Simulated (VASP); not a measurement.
# CaSi (Cmcm) in VASP: notebook

One crystal, CaSi, is run at these levels: PBEsol; tasks: single point.

Program: VASP 6.6.1. These are calculated values, not measurements. Logs are shortened: lines on timing, memory, paths and dates and some standing lists are left out, and cuts for length are marked.

### Step 1. The crystal as given

The structure is orthorhombic, space group Cmcm (No. 63). Conventional cell: a = 4.506 Å, b = 10.726 Å, c = 3.886 Å, α = 90.00°, β = 90.00°, γ = 90.00°. Ca (site symmetry m2m) is surrounded by 7 Si at 3.07 to 3.17 Å. Si (site symmetry m2m) is surrounded by 2 Si at 2.44 Å.

The cell was built by a generator and isn't the measured one.

### Step 2. Single point, PBEsol

Input file INCAR:

```
SYSTEM = CaSi
PREC = Accurate
ENCUT = 520
EDIFF = 1E-7
ISMEAR = 0
SIGMA = 0.05
LREAL = .FALSE.
LASPH = .TRUE.
NELM = 80
ALGO = Normal
ISIF = 2
LWAVE = .FALSE.
LCHARG = .FALSE.
GGA = PS
NBANDS = 22
```

Input file KPOINTS:

```
regular mesh
0
G
  8 8 8
  0 0 0
```

Input file POSCAR:

```
CaSi
1.0
    2.2530963002     -5.3628816219      0.0000000000
    2.2530963002      5.3628816219      0.0000000000
    0.0000000000      0.0000000000      3.8860847970
Ca Si
2 2
Direct
    0.8610006604      0.1389993396      0.2500000000
    0.1389993396      0.8610006604      0.7500000000
    0.5689286026      0.4310713974      0.2500000000
    0.4310713974      0.5689286026      0.7500000000
```

Potentials or basis: VASP PAW PBE potentials, release 64 (Ca_sv, Si).

Command:

```
> cat potpaw_PBE.64/Ca_sv/POTCAR potpaw_PBE.64/Si/POTCAR > POTCAR
> mpirun -np 1 vasp_std > vasp.out
```

OUTCAR:

```text
SYSTEM = CaSi
   PREC = Accurate
   ENCUT = 520
   EDIFF = 1E-7
   ISMEAR = 0
   LREAL = .FALSE.
   LASPH = .TRUE.
   NELM = 80
   ISIF = 2
   GGA = PS

 ion  position               nearest neighbor table
   1  0.861  0.139  0.250-   4 3.07   4 3.07   4 3.07   4 3.07   3 3.13
   2  0.139  0.861  0.750-   3 3.07   3 3.07   3 3.07   3 3.07   4 3.13
   3  0.569  0.431  0.250-   4 2.44   4 2.44   2 3.07   2 3.07   2 3.07   2 3.07   1 3.13
   4  0.431  0.569  0.750-   3 2.44   3 2.44   1 3.07   1 3.07   1 3.07   1 3.07   2 3.13

  LATTYP: Found a base centered orthorhombic cell.
 ALAT       =     4.5061926004
 B/A-ratio  =     2.3802274325
 C/A-ratio  =     0.8623876389

  Lattice vectors:

 A1 = (   2.2530963002,  -5.3628816219,   0.0000000000)
 A2 = (   2.2530963002,   5.3628816219,   0.0000000000)
 A3 = (   0.0000000000,   0.0000000000,   3.8860847970)

Analysis of symmetry for initial positions (statically):
=====================================================================
 Subroutine PRICEL returns:
 Original cell was already a primitive cell.

 Routine SETGRP: Setting up the symmetry group for a
 base centered orthorhombic supercell.

 Subroutine GETGRP returns: Found  8 space group operations
 (whereof  4 operations were pure point group operations)
 out of a pool of  8 trial point group operations.

The static configuration has the point symmetry C_2h.
 The point group associated with its full space group is D_2h.

Analysis of symmetry for dynamics (positions and initial velocities):
=====================================================================
 Subroutine PRICEL returns:
 Original cell was already a primitive cell.

 Routine SETGRP: Setting up the symmetry group for a
 base centered orthorhombic supercell.

 Subroutine GETGRP returns: Found  8 space group operations
 (whereof  4 operations were pure point group operations)
 out of a pool of  8 trial point group operations.

The dynamic configuration has the point symmetry C_2h.
 The point group associated with its full space group is D_2h.

 Subroutine INISYM returns: Found  8 space group operations
 (whereof  4 operations are pure point group operations),
 and found     1 'primitive' translations

----------------------------------------------------------------------------------------

                                     Primitive cell

  volume of cell :      93.9118

  direct lattice vectors                    reciprocal lattice vectors
     2.253096300 -5.362881622  0.000000000     0.221916835 -0.093233458  0.000000000
     2.253096300  5.362881622  0.000000000     0.221916835  0.093233458  0.000000000
     0.000000000  0.000000000  3.886084797     0.000000000  0.000000000  0.257328404

  length of vectors
     5.816953002  5.816953002  3.886084797     0.240706376  0.240706376  0.257328404

  position of ions in fractional coordinates (direct lattice)
     0.861000660  0.138999340  0.250000000
     0.138999340  0.861000660  0.750000000
     0.568928603  0.431071397  0.250000000
     0.431071397  0.568928603  0.750000000

  ion indices of the primitive-cell ions
   primitive index   ion index
                 1           1
                 2           2
                 3           3
                 4           4

----------------------------------------------------------------------------------------

 KPOINTS: regular mesh

Automatic generation of k-mesh.
 Grid dimensions read from file:
 generate k-points for:    8    8    8

 Generating k-lattice:

  Cartesian coordinates                     Fractional coordinates (reciprocal lattice)
     0.027739604 -0.011654182  0.000000000     0.125000000  0.000000000  0.000000000
     0.027739604  0.011654182  0.000000000     0.000000000  0.125000000  0.000000000
     0.000000000  0.000000000  0.032166051     0.000000000  0.000000000  0.125000000

  Length of vectors
     0.030088297  0.030088297  0.032166051

  Shift w.r.t. Gamma in fractional coordinates (k-lattice)
     0.000000000  0.000000000  0.000000000

 Subroutine IBZKPT returns following result:
 ===========================================

 Found    105 irreducible k-points:

 Following reciprocal coordinates:
            Coordinates               Weight
  0.000000  0.000000  0.000000      1.000000
  0.125000  0.000000  0.000000      4.000000
  0.250000  0.000000  0.000000      4.000000
  0.375000 -0.000000  0.000000      4.000000
  0.500000  0.000000  0.000000      2.000000
  0.125000  0.125000  0.000000      2.000000
[... 16 lines left out ...]
  0.125000  0.000000  0.125000      8.000000
  0.250000  0.000000  0.125000      8.000000
 [... further k-points ...]
   k-points           NKPTS =    105   k-points in BZ     NKDIM =    105   number of bands    NBANDS=     22
   number of dos      NEDOS =    301   number of ions     NIONS =      4
   total plane-waves  NPLWV =  69120
   dimension x,y,z NGX =    48 NGY =   48 NGZ =   30
   dimension x,y,z NGXF=    96 NGYF=   96 NGZF=   60
   ions per type =               2   2
   NGX,Y,Z   is equivalent  to a cutoff of  13.72, 13.72, 12.83 a.u.
   NGXF,Y,Z  is equivalent  to a cutoff of  27.44, 27.44, 25.67 a.u.
 SYSTEM =  CaSi
   PREC   = accura    normal or accurate (medium, high low for compatibility)
   ISTART =      0    job   : 0-new  1-cont  2-samecut
   ICHARG =      2    charge: 1-file 2-atom 10-const
   ISPIN  =      1    spin polarized calculation?
   LNONCOLLINEAR =      F non collinear calculations
   LSORBIT =      F    spin-orbit coupling
   LASPH  =      T    aspherical Exc in radial PAW
   ENCUT  =  520.0 eV  38.22 Ry    6.18 a.u.  10.82 10.82  7.23*2*pi/ulx,y,z
   NELM   =     80;   NELMIN=  2; NELMDL= -5     # of ELM steps
   EDIFF  = 0.1E-06   stopping-criterion for ELM
   LREAL  =      F    real-space projection
   EDIFFG = 0.1E-05   stopping-criterion for IOM
   NSW    =      0    number of steps for IOM
   IBRION =     -1    ionic relax: 0-MD 1-quasi-New 2-CG
   NFREE  =      0    steps in history (QN), initial steepest desc. (CG)
   ISIF   =      2    stress and relaxation
   ISYM   =      2    0-nonsym 1-usesym 2-fastsym
   POTIM  = 0.5000    time-step for ionic-motion
   TEBEG  =    0.0;   TEEND  =   0.0 temperature during run
   PSTRESS=    0.0 pullay stress
   NELECT =      28.0000    total number of electrons
   NUPDOWN=      -1.0000    fix difference up-down
   EMIN   =  10.00;   EMAX   =-10.00  energy-range for DOS
   EFERMI =   0.00;   METHOD = LEGACY
   ISMEAR =     0;   SIGMA  =   0.05  broadening in eV -4-tet -1-fermi 0-gaus
   EFERMI_NEDOS =   21; number of points for ismear=-14 and -15
   IALGO  =     38    algorithm
   IMIX   =      4    mixing-type and parameters
     AMIX     =   0.40;   BMIX     =  1.00
     AMIX_MAG =   1.60;   BMIX_MAG =  1.00
  volume/ion in A,a.u.               =      23.48       158.44
  Fermi-wavevector in a.u.,A,eV,Ry     =   1.093673  2.066742 16.274205  1.196120
  Thomas-Fermi vector in A             =   2.229963
   LORBIT       =      0    0 simple, 1 ext, 2 COOP (PROOUT), +10 PAW based schemes
   GGA     = PS    functional components
   LHFCALC =     F    Hartree Fock is set to
   AEXX    =    0.0000 exact exchange contribution
   IVDW    =     0    specifies the selected vdW correction
   LEPSILON=     F    determine dielectric tensor
   LRPA    =     F    only Hartree local field effects (RPA)
 non-spin polarized calculation
 Gauss-broadening in eV      SIGMA  =   0.05
  energy-cutoff  :      520.00
  volume of cell :       93.91
 maximum number of plane-waves:      2554
 NGX is ok and might be reduce to    48
   NGX = 21   NGY = 21   NGZ = 15

 number of electron      28.0000003 magnetization

 Free energy of the ion-electron system (eV)
  ---------------------------------------------------
  ext. energy  EPLUGINS =         0.00000000
  ---------------------------------------------------
  free energy    TOTEN  =       -18.09676489 eV

  energy without entropy =      -18.09470940  energy(sigma->0) =      -18.09573715

 E-fermi :   4.7848     XC(G=0):  -9.4751

 val. band max:        4.7795582783   @ k =  -0.1250   0.1250   0.5000
 cond. band min:       4.7953775244   @ k =  -0.2500   0.2500   0.3750
 fundamental gap:      0.0158192461
 Fermi energy:         4.7848314038

 k-point     1 :       0.0000    0.0000    0.0000
  band No.  band energies     occupation
      1     -35.9604      2.00000
      2     -35.9285      2.00000
      3     -17.2100      2.00000
      4     -17.1086      2.00000
      5     -17.0767      2.00000
      6     -17.0459      2.00000
[... 14 lines left out ...]
     21       8.3672      0.00000
     22       8.6365      0.00000

 k-point     2 :       0.1250    0.0000    0.0000
  band No.  band energies     occupation
      1     -35.9594      2.00000
      2     -35.9292      2.00000
      3     -17.2072      2.00000
      4     -17.1154      2.00000
      5     -17.0801      2.00000
      6     -17.0432      2.00000
[... 14 lines left out ...]
     21       8.6135      0.00000
     22       8.6157      0.00000

 k-point     3 :       0.2500    0.0000    0.0000
  band No.  band energies     occupation
      1     -35.9568      2.00000
      2     -35.9312      2.00000
      3     -17.2017      2.00000
      4     -17.1334      2.00000
      5     -17.0846      2.00000
      6     -17.0360      2.00000
[... 14 lines left out ...]
     21       8.6635      0.00000
     22       9.3578      0.00000
[... 476 lines left out ...]
 k-point    23 :       0.1250    0.0000    0.1250
  band No.  band energies     occupation
      1     -35.9574      2.00000
      2     -35.9295      2.00000
      3     -17.1986      2.00000
      4     -17.1129      2.00000
      5     -17.0802      2.00000
      6     -17.0539      2.00000
[... 14 lines left out ...]
     21       8.6384      0.00000
     22       8.6828      0.00000

 k-point    24 :       0.2500    0.0000    0.1250
  band No.  band energies     occupation
      1     -35.9550      2.00000
      2     -35.9313      2.00000
      3     -17.1938      2.00000
      4     -17.1313      2.00000
      5     -17.0866      2.00000
      6     -17.0461      2.00000
[... 14 lines left out ...]
     21       8.6742      0.00000
     22       9.2625      0.00000

 [... further k-points ...]
[... 5 lines left out ...]
  --------------------------------------------------------------------------------------
  -------------------------------------------------------------------------------------
  Total       -0.5400911     -0.5580678     -0.5673460      0.0000000      0.0000000      0.0000000
  in kB       -9.2141941     -9.5208851     -9.6791746      0.0000000      0.0000000      0.0000000
  external PRESSURE =      -9.4714179 kB  Pullay stress =       0.0000000 kB

 VOLUME and BASIS-vectors are now :
 -----------------------------------------------------------------------------
  energy-cutoff  :      520.00
  volume of cell :       93.91
      direct lattice vectors                 reciprocal lattice vectors
     2.253096300 -5.362881622  0.000000000     0.221916835 -0.093233458  0.000000000
     2.253096300  5.362881622  0.000000000     0.221916835  0.093233458  0.000000000
     0.000000000  0.000000000  3.886084797     0.000000000  0.000000000  0.257328404

 POSITION                                       TOTAL-FORCE (eV/Angst)
 -----------------------------------------------------------------------------------
      2.25310     -3.87201      0.97152         0.000000      0.007812      0.000000
      2.25310      3.87201      2.91456         0.000000     -0.007812      0.000000
      2.25310     -0.73931      0.97152         0.000000      0.002925     -0.000000
      2.25310      0.73931      2.91456         0.000000     -0.002925     -0.000000
 -----------------------------------------------------------------------------------
    total drift:                                0.000000     -0.000000      0.000000

  FREE ENERGIE OF THE ION-ELECTRON SYSTEM (eV)
  ---------------------------------------------------
  free  energy   TOTEN  =       -18.0967648935 eV

  energy  without entropy=      -18.0947094004  energy(sigma->0) =      -18.09573715
```

Wall time 4.5 min (1 thread of AMD EPYC 7R43 (Zen 3), shared host); peak memory 0.33 GiB.

What came out:

| Item | Value |
| --- | --- |
| Free energy | -18.0968 eV |
| Pressure | -0.9 GPa |
| Largest force | 0.008 eV/Å |
| Band gap on the k mesh | none (metal or under the smearing width) |

Forces on the atoms (eV/Å):
```
Ca   0.000  0.008  0.000
Ca   0.000 -0.008  0.000
Si   0.000  0.003  0.000
Si   0.000 -0.003  0.000
```

Levels at points of the mesh, in eV from the Fermi level:
```
           k point  band 12  band 13  band 14  band 15  band 16  band 17
(0.00, 0.00, 0.00)    -2.24    -1.75    -0.30     0.82     1.02     2.82
(0.50, 0.00, 0.00)    -2.18    -1.98    -0.73     1.20     1.55     1.66
(0.50, 0.50, 0.00)    -1.81    -0.94    -0.15     0.06     2.00     2.26
(0.00, 0.00, 0.50)    -2.51    -1.29    -1.29    -0.21    -0.21     2.84
(0.50, 0.00, 0.50)    -2.78    -2.01    -2.01     0.35     0.35     3.38
(0.50, 0.50, 0.50)    -3.43    -1.06    -1.06     1.12     1.12     2.46
```

Caveat: the PAW data sets were made with another functional, which shifts forces and pressure a little.

### Step 3. Single point, PBEsol

This run uses another cell than the first one, of 23.94 Å³/atom, 1.020 times its volume.

Input file INCAR:

```
SYSTEM = CaSi
PREC = Accurate
ENCUT = 520
EDIFF = 1E-6
ISMEAR = 0
SIGMA = 0.05
LREAL = .FALSE.
LASPH = .TRUE.
NELM = 100
ALGO = Normal
ISIF = 2
LWAVE = .FALSE.
LCHARG = .TRUE.
GGA = PS
LELF = .TRUE.
LVHAR = .TRUE.
NBANDS = 22
```

KPOINTS is that of step 2.

Input file POSCAR:

```
CaSi
1.0
    2.2684310576     -5.4015661691      0.0000000000
    2.2684310576      5.4015661691      0.0000000000
    0.0000000000      0.0000000000      3.9073122625
Ca Si
2 2
Direct
    0.8614151429      0.1385848571      0.2500000000
    0.1385848571      0.8614151429      0.7500000000
    0.5685870498      0.4314129502      0.2500000000
    0.4314129502      0.5685870498      0.7500000000
```

Potentials or basis: VASP PAW PBE potentials, release 64 (Ca_sv, Si).

Command:

```
> cat potpaw_PBE.64/Ca_sv/POTCAR potpaw_PBE.64/Si/POTCAR > POTCAR
> mpirun -np 1 vasp_std > vasp.out
```

Wall time 4.3 min (1 thread of AMD EPYC 7R43 (Zen 3), shared host); peak memory 0.33 GiB.

Results (log left out):

* Free energy: -18.0806 eV
* Pressure: -1.9 GPa
* Largest force: 0.008 eV/Å
* Band gap on the k mesh: none (metal or under the smearing width)

Forces in eV/Å, atoms in the order of the input:
```
Ca   0.000  0.008  0.000
Ca   0.000 -0.008  0.000
Si   0.000  0.001  0.000
Si   0.000 -0.001  0.000
```

Levels at points of the mesh, in eV from the Fermi level:
| k point | band 11 | band 12 | band 13 | band 14 | band 15 | band 16 | band 17 | band 18 |
| --- | --- | --- | --- | --- | --- | --- | --- | --- |
| (0.00, 0.00, 0.00) | -2.60 | -2.24 | -1.77 | -0.29 | 0.79 | 0.99 | 2.80 | 3.05 |
| (0.50, 0.00, 0.00) | -3.98 | -2.16 | -1.98 | -0.73 | 1.14 | 1.53 | 1.66 | 3.01 |
| (0.50, 0.50, 0.00) | -2.16 | -1.82 | -0.92 | -0.15 | 0.03 | 1.98 | 2.22 | 2.36 |
| (0.00, 0.00, 0.50) | -2.50 | -2.50 | -1.28 | -1.28 | -0.21 | -0.21 | 2.75 | 2.75 |
| (0.50, 0.00, 0.50) | -2.76 | -2.76 | -2.01 | -2.01 | 0.36 | 0.36 | 3.32 | 3.32 |
| (0.50, 0.50, 0.50) | -3.41 | -3.41 | -1.06 | -1.06 | 1.12 | 1.12 | 2.44 | 2.44 |

Caveat: the PAW data sets were made with another functional, which shifts forces and pressure a little.
